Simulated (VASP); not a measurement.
Level of theory: LDA (Ceperley-Alder, Perdew-Zunger), VASP's LDA PAW potentials (set 64) (plane waves; VASP).

A VASP calculation is set up with these files.

### KPOINTS
```
kpoints
0
Gamma
  7 7 7
```

File POSCAR:
```
SnTe
1
    0.0000000000     3.1173157266     3.1173157266
    3.1173157266     0.0000000000     3.1173157266
    3.1173157266     3.1173157266     0.0000000000
Sn Te
1 1
Direct
  0.0000000000   0.0000000000   0.0000000000
  0.5000000000   0.5000000000   0.5000000000
```

### INCAR
```
ALGO = Normal
EDIFF = 1E-8
ENCUT = 400
ISMEAR = 0
LASPH = T
LCHARG = F
LEPSILON = T
LMAXMIX = 4
LREAL = F
LWAVE = F
NELM = 100
PREC = Accurate
SIGMA = 0.01
SYSTEM = SnTe
```

POTCAR, in this order: Sn_d Te (LDA.64 set). Program: vasp_std.

Output of the run:

File OSZICAR:
```
...
RMM:   1    -0.710074250994E+01   -0.71007E+01   -0.50188E+01   725   0.105E+01
RMM:   2    -0.106051179345E+02   -0.35044E+01    0.27401E-02  1002   0.265E+00
RMM:   3    -0.106494811197E+02   -0.44363E-01   -0.13271E-02  1054   0.614E-01
RMM:   4    -0.106496417158E+02   -0.16060E-03   -0.10360E-03  1052   0.177E-01
RMM:   5    -0.106496699826E+02   -0.28267E-04   -0.14466E-04  1080   0.589E-02
RMM:   6    -0.106496716731E+02   -0.16906E-05   -0.25301E-05  1059   0.215E-02
RMM:   7    -0.106496721395E+02   -0.46635E-06   -0.55936E-05  1082   0.734E-03
RMM:   8    -0.106496723657E+02   -0.22616E-06   -0.89613E-05   990   0.269E-03
RMM:   9    -0.106496723633E+02    0.23068E-08    0.14044E-06   791   0.840E-04
RMM:  10    -0.106496727919E+02   -0.42855E-06   -0.30648E-07   545   0.344E-04
RMM:  11    -0.106496727916E+02    0.28394E-09    0.25491E-09   470   0.123E-04
 Linear response to external field (no local field effect), progress :
  Direction:   2
       N       E                     dE             d eps       ncg     rms          rms(c)
RMM:   1    -0.105882718339E+02   -0.10588E+02   -0.74313E+01   734   0.112E+01
RMM:   2    -0.151557834440E+02   -0.45675E+01   -0.25622E-01  1014   0.271E+00
RMM:   3    -0.151901817638E+02   -0.34398E-01   -0.12016E-02  1043   0.578E-01
RMM:   4    -0.151903506284E+02   -0.16886E-03   -0.72154E-04  1069   0.152E-01
RMM:   5    -0.151903649194E+02   -0.14291E-04   -0.10403E-04  1074   0.489E-02
RMM:   6    -0.151903661062E+02   -0.11868E-05   -0.20374E-05  1075   0.166E-02
RMM:   7    -0.151903663999E+02   -0.29379E-06   -0.64707E-05  1081   0.490E-03
RMM:   8    -0.151903665400E+02   -0.14009E-06   -0.59145E-05   996   0.155E-03
RMM:   9    -0.151903665453E+02   -0.52353E-08   -0.52835E-07   818   0.432E-04
RMM:  10    -0.151903666085E+02   -0.63277E-07    0.68497E-07   513   0.142E-04
RMM:  11    -0.151903666080E+02    0.50464E-09   -0.10830E-08   426   0.789E-05
 Linear response to external field (no local field effect), progress :
  Direction:   3
       N       E                     dE             d eps       ncg     rms          rms(c)
RMM:   1    -0.223545886119E+01   -0.22355E+01   -0.14275E+01   765   0.690E+00
RMM:   2    -0.343804636010E+01   -0.12026E+01   -0.83754E-02  1021   0.153E+00
RMM:   3    -0.344892616431E+01   -0.10880E-01   -0.55049E-03  1063   0.389E-01
RMM:   4    -0.344904544603E+01   -0.11928E-03   -0.30807E-04  1039   0.858E-02
RMM:   5    -0.344905015183E+01   -0.47058E-05   -0.28211E-05  1074   0.252E-02
RMM:   6    -0.344905049199E+01   -0.34016E-06   -0.27189E-06  1051   0.658E-03
RMM:   7    -0.344905061180E+01   -0.11981E-06   -0.93281E-06  1042   0.216E-03
RMM:   8    -0.344905057951E+01    0.32294E-07    0.11024E-05   904   0.696E-04
RMM:   9    -0.344905059096E+01   -0.11450E-07    0.20351E-06   683   0.264E-04
RMM:  10    -0.344905058981E+01    0.11519E-08    0.10405E-06   441   0.119E-04
RMM:  11    -0.344905059173E+01   -0.19245E-08    0.16529E-08   361   0.775E-05
 Linear response to external field, progress :
  Direction:   1
       N       E                     dE             d eps       ncg     rms          rms(c)
RMM:   1    -0.664349184997E+01   -0.66435E+01   -0.46278E+01  1468   0.954E+00
RMM:   2    -0.973299138563E+01   -0.30895E+01   -0.10435E-01  2030   0.230E+00    0.385E+00
RMM:   3    -0.956219973691E+01    0.17079E+00   -0.15746E-01  1725   0.297E+00    0.208E+00
RMM:   4    -0.969956246307E+01   -0.13736E+00   -0.19784E-01  1929   0.314E+00    0.537E-01
RMM:   5    -0.974840452014E+01   -0.48842E-01   -0.16474E-02  2082   0.955E-01    0.119E-01
RMM:   6    -0.974969696207E+01   -0.12924E-02   -0.14226E-03  2132   0.236E-01    0.779E-02
RMM:   7    -0.975353075407E+01   -0.38338E-02   -0.22571E-04  1955   0.872E-02    0.159E-02
RMM:   8    -0.975420871542E+01   -0.67796E-03   -0.29092E-04  1957   0.429E-02    0.763E-03
RMM:   9    -0.975411230726E+01    0.96408E-04   -0.35510E-04  2146   0.142E-02    0.189E-03
RMM:  10    -0.975412146770E+01   -0.91604E-05   -0.23903E-05  2151   0.401E-03    0.469E-04
RMM:  11    -0.975412073749E+01    0.73021E-06    0.15993E-05  2252   0.110E-03    0.148E-04
RMM:  12    -0.975412238172E+01   -0.16442E-05   -0.60300E-06  2172   0.328E-04    0.703E-05
RMM:  13    -0.975412174278E+01    0.63894E-06   -0.21984E-06  1496   0.112E-04    0.229E-05
RMM:  14    -0.975412166263E+01    0.80150E-07    0.46058E-08   573   0.554E-05    0.247E-06
 Linear response to external field, progress :
  Direction:   2
       N       E                     dE             d eps       ncg     rms          rms(c)
RMM:   1    -0.664048563043E+01   -0.66405E+01   -0.46248E+01  1476   0.955E+00
RMM:   2    -0.973296714706E+01   -0.30925E+01   -0.10386E-01  2029   0.230E+00    0.385E+00
RMM:   3    -0.956217752277E+01    0.17079E+00   -0.15766E-01  1728   0.298E+00    0.208E+00
RMM:   4    -0.969959293090E+01   -0.13742E+00   -0.19825E-01  1934   0.314E+00    0.537E-01
RMM:   5    -0.974865318897E+01   -0.49060E-01   -0.16575E-02  2086   0.958E-01    0.119E-01
RMM:   6    -0.974970617932E+01   -0.10530E-02   -0.14201E-03  2134   0.236E-01    0.779E-02
RMM:   7    -0.975358728647E+01   -0.38811E-02   -0.21419E-04  1962   0.875E-02    0.157E-02
RMM:   8    -0.975424562757E+01   -0.65834E-03   -0.17873E-04  1967   0.428E-02    0.758E-03
RMM:   9    -0.975415508994E+01    0.90538E-04   -0.24010E-04  2157   0.142E-02    0.192E-03
RMM:  10    -0.975416741821E+01   -0.12328E-04   -0.19104E-05  2145   0.400E-03    0.485E-04
RMM:  11    -0.975416708382E+01    0.33438E-06    0.51582E-06  2250   0.107E-03    0.141E-04
RMM:  12    -0.975416847369E+01   -0.13899E-05    0.30972E-06  2172   0.318E-04    0.704E-05
RMM:  13    -0.975416796871E+01    0.50498E-06    0.16674E-06  1482   0.113E-04    0.219E-05
RMM:  14    -0.975416792591E+01    0.42797E-07   -0.70855E-08   596   0.560E-05    0.221E-06
 Linear response to external field, progress :
  Direction:   3
       N       E                     dE             d eps       ncg     rms          rms(c)
RMM:   1    -0.664049745357E+01   -0.66405E+01   -0.46248E+01  1476   0.955E+00
RMM:   2    -0.973296738639E+01   -0.30925E+01   -0.10411E-01  2031   0.230E+00    0.385E+00
RMM:   3    -0.956217868013E+01    0.17079E+00   -0.15768E-01  1730   0.298E+00    0.208E+00
RMM:   4    -0.969959906304E+01   -0.13742E+00   -0.19833E-01  1932   0.314E+00    0.537E-01
RMM:   5    -0.974865733437E+01   -0.49058E-01   -0.16577E-02  2083   0.958E-01    0.118E-01
RMM:   6    -0.974970664556E+01   -0.10493E-02   -0.14202E-03  2128   0.236E-01    0.779E-02
RMM:   7    -0.975358650432E+01   -0.38799E-02   -0.21348E-04  1962   0.876E-02    0.157E-02
RMM:   8    -0.975424590357E+01   -0.65940E-03   -0.16990E-04  1967   0.428E-02    0.759E-03
RMM:   9    -0.975415489589E+01    0.91008E-04   -0.55797E-04  2155   0.142E-02    0.192E-03
RMM:  10    -0.975416742947E+01   -0.12534E-04   -0.70320E-05  2141   0.400E-03    0.485E-04
RMM:  11    -0.975416710652E+01    0.32295E-06    0.21889E-05  2255   0.107E-03    0.142E-04
RMM:  12    -0.975416848745E+01   -0.13809E-05   -0.74712E-06  2175   0.318E-04    0.700E-05
RMM:  13    -0.975416794450E+01    0.54296E-06   -0.20231E-06  1466   0.112E-04    0.218E-05
RMM:  14    -0.975416788601E+01    0.58482E-07    0.23470E-07   590   0.567E-05    0.230E-06
```

OUTCAR:
```
------------------------ aborting loop because EDIFF is reached ----------------------------------------

 HEAD OF MICROSCOPIC STATIC DIELECTRIC TENSOR (INDEPENDENT PARTICLE, excluding Hartree and local field effects)
 ------------------------------------------------------
          59.318747     0.000000    -0.000000
           0.000000    59.318747     0.000000
           0.000000     0.000000    59.318747
 ------------------------------------------------------

 MACROSCOPIC STATIC DIELECTRIC TENSOR (including local field effects in DFT)
 ------------------------------------------------------
          57.314016    -0.000000    -0.000000
          -0.000000    57.314016     0.000000
          -0.000000     0.000000    57.314016
 ------------------------------------------------------

 PIEZOELECTRIC TENSOR (including local field effects)  for field in x, y, z        (e  Angst)
          XX          YY          ZZ          XY          YZ          ZX
  --------------------------------------------------------------------------------
  x     0.00000     0.00000     0.00000     0.00000     0.00000     0.00000
  y     0.00000     0.00000     0.00000     0.00000     0.00000     0.00000
  z     0.00000     0.00000     0.00000     0.00000     0.00000     0.00000

 PIEZOELECTRIC TENSOR (including local field effects)  for field in x, y, z        (C/m^2)
          XX          YY          ZZ          XY          YZ          ZX
  --------------------------------------------------------------------------------
  x     0.00000     0.00000     0.00000     0.00000     0.00000     0.00000
  y     0.00000     0.00000     0.00000     0.00000     0.00000     0.00000
  z     0.00000     0.00000     0.00000     0.00000     0.00000     0.00000

 BORN EFFECTIVE CHARGES (including local field effects) (in |e|, cummulative output)
 ---------------------------------------------------------------------------------
 ion    1
    1     7.47645     0.00000     0.00000
    2     0.00000     7.47645     0.00000
    3     0.00000     0.00000     7.47645
 ion    2
    1    -7.47645     0.00000     0.00000
    2     0.00000    -7.47645     0.00000
    3     0.00000     0.00000    -7.47645
```
(Selected blocks of OUTCAR.)

The dielectric constant and Born charges are not converged in the k-mesh: the Γ-centred 7 × 7 × 7 mesh misses the L point, near which SnTe has its smallest gap. Spin–orbit coupling, which changes the bands there, is left out.

The compound is SnTe in the rock salt structure, which distorts at low temperature. It was relaxed first.
